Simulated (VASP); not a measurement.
Given:

```
CELL_PARAMETERS angstrom
      1.79396    -3.10724     0.00000
      1.79396     3.10724     0.00000
      0.00000     0.00000     5.40787
ATOMIC_POSITIONS crystal
  Mn 0.00000 0.00000 0.50000
  Mn 0.00000 0.00000 0.00000
  As 0.33333 0.66667 0.25000
  As 0.66667 0.33333 0.75000
```
Starting moments (μB, in the order of the record's atoms Mn Mn As As): 2.9 2.9 -0.1 -0.1.

These are PBE GGA, VASP's PBE PAW potentials (set 64) (plane waves; VASP) values and carry that method's errors. Settings: 500 eV cut-off, 10×10×6 Γ-centred mesh, first-order Methfessel-Paxton smearing of 0.10 eV, potentials Mn_pv As.

Problem. Estimate the cell moment, energy per atom (σ→0), pressure, band gap (on the k-mesh) with the smallest direct gap where there is one.

Solution. 
| Item | Value |
|---|---|
| band gap (on the k-mesh) | none (metal, semimetal or under 0.01 eV) |
| cell moment | 5.23 μB |
| energy per atom (σ→0) | -7.057 eV/atom |
| pressure | 4.94 GPa |

Problem. Give the moment on each site (PAW-sphere projection).

Solution. 
```
site  moment (μB)
----  -----------
Mn1          2.67
Mn2          2.67
As3         -0.10
As4         -0.10
```

The absolute energy has meaning only against runs of the same code, potentials and settings.

The compound is MnAs in the NiAs type structure. It was relaxed first under an external pressure of 5 GPa.
